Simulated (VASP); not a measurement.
# BH₂SF: screened Coulomb integrals of an active space by constrained RPA

BH₂SF, molecule in box, 5 atoms in the cell.

| Functional | Screened Coulomb integral, mean over all pairs of target states (eV) | Bare Coulomb integral, mean over all pairs (eV) | Screened exchange between different states, mean (eV) | Bare exchange between different states, mean (eV) | Time (s) |
|---|---|---|---|---|---|
| LDA | 7.45 | 9.61 | 0.71 | 1.29 | 299 |
| PBE | 7.44 | 9.57 | 0.69 | 1.24 | 286 |
| r2SCAN | 7.62 | 9.62 | 0.69 | 1.20 | 644 |

Limits: the cutoff lies under the usual one of these potentials, so the numbers hold a basis-set error; the molecule sits in a small periodic box, whose images bear on all the integrals, and no larger one was tried.

## Input of the first row

INCAR.step1:
```
ENCUT = 420 ; PREC = Accurate
ISMEAR = -1 ; SIGMA = 0.02
LASPH = True ; EDIFF = 1E-7
GGA = CA ; ALGO = Normal
NELM = 150 ; LWAVE = True
LCHARG = False
```

INCAR.step2, as INCAR.step1 but for:
```
- ALGO = Normal
- NELM = 150
+ ALGO = Exact
+ NELM = 1
+ NBANDS = 129
+ LOPTICS = True
```

INCAR.step3:
```
ENCUT = 420 ; PREC = Accurate
ISMEAR = -1 ; SIGMA = 0.02
LASPH = True ; GGA = CA
ALGO = CRPA ; NBANDS = 132
ENCUTGW = 90 ; PRECFOCK = Fast
LOCALIZED_BASIS = BLOCH ; LWAVE = False
LCHARG = False ; NCRPA_BANDS = 9 10
NTARGET_STATES = 9 10
```

KPOINTS:
```
k-points
0
Gamma
  1 1 1
```

POSCAR:
```
BH2SF
1.0
    7.4400000000      0.0000000000      0.0000000000
    0.0000000000      6.9100000000      0.0000000000
    0.0000000000      0.0000000000      7.1000000000
F B S H
1 1 1 2
Direct
    0.3359879000      0.3618234400      0.3519084500
    0.4309207100      0.4438494900      0.4875563300
    0.6171035000      0.5940231600      0.4208943700
    0.3907056500      0.4160926200      0.6480915500
    0.6640121000      0.6381765600      0.5982183000
```

Commands (each step's output is kept before the next begins):
```
cat potpaw_LDA.64/F_GW/POTCAR potpaw_LDA.64/B_GW/POTCAR potpaw_LDA.64/S_GW/POTCAR potpaw_LDA.64/H_GW/POTCAR > POTCAR
cp INCAR.step1 INCAR
mpirun -np 4 vasp_std > vasp.out
cp INCAR.step2 INCAR
mpirun -np 4 vasp_std > vasp.out
cp INCAR.step3 INCAR
mpirun -np 4 vasp_std > vasp.out
```

Changes of the last row against the first:
```
(all steps)
- GGA = CA
+ METAGGA = R2SCAN
+ LMIXTAU = True
- cat potpaw_LDA.64/F_GW/POTCAR potpaw_LDA.64/B_GW/POTCAR potpaw_LDA.64/S_GW/POTCAR potpaw_LDA.64/H_GW/POTCAR > POTCAR
+ cat potpaw_PBE.64/F_GW/POTCAR potpaw_PBE.64/B_GW/POTCAR potpaw_PBE.64/S_GW/POTCAR potpaw_PBE.64/H_GW/POTCAR > POTCAR
```

VASP 6.6.1 took 299 s on 4 cores (Intel Xeon Platinum 8488C (Sapphire Rapids)), a shared host.
